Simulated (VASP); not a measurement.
Given:

```xyz
4
Lattice="3.6035 0.0000 0.0000 0.0000 3.6035 0.0000 0.0000 0.0000 4.1390" Properties=species:S:1:pos:R:3 pbc="T T T"
Sn     1.8018     0.0000     2.9640
Sn     0.0000     1.8018     1.1750
O      1.8018     1.8018     0.0000
O      0.0000     0.0000     0.0000
```

All values below come from PBEsol GGA, VASP's PBE PAW potentials (set 64) (plane waves; VASP). Run with 620 eV cut-off, 9×9×8 Γ-centred mesh, first-order Methfessel-Paxton smearing of 0.10 eV, potentials Sn_d O.

Without a dispersion term in the relaxation, distances and binding between the weakly bound layers, chains or molecules are unreliable, and so is what depends on them.

Task: The cell above is already compressed, with a pressure of about 20.3 GPa at the start. The ions, cell shape and volume at an external pressure of 20.0 GPa are relaxed. Give the cell that the relaxation ends in.

Result: 
```xyz
4
Lattice="3.6117 0.0000 0.0000 0.0000 3.6117 0.0000 0.0000 0.0000 4.1310" Properties=species:S:1:pos:R:3 pbc="T T T"
Sn     1.8059     0.0000     2.9608
Sn     0.0000     1.8059     1.1702
O      1.8059     1.8059     0.0000
O      0.0000     0.0000     0.0000
```
Space group P4/nmm (129), at a tolerance of 0.03 Å.

The compound is SnO in the litharge structure. This run relaxes it under an external pressure of 20 GPa. Symmetry was kept, so distortions that lower it aren't found.
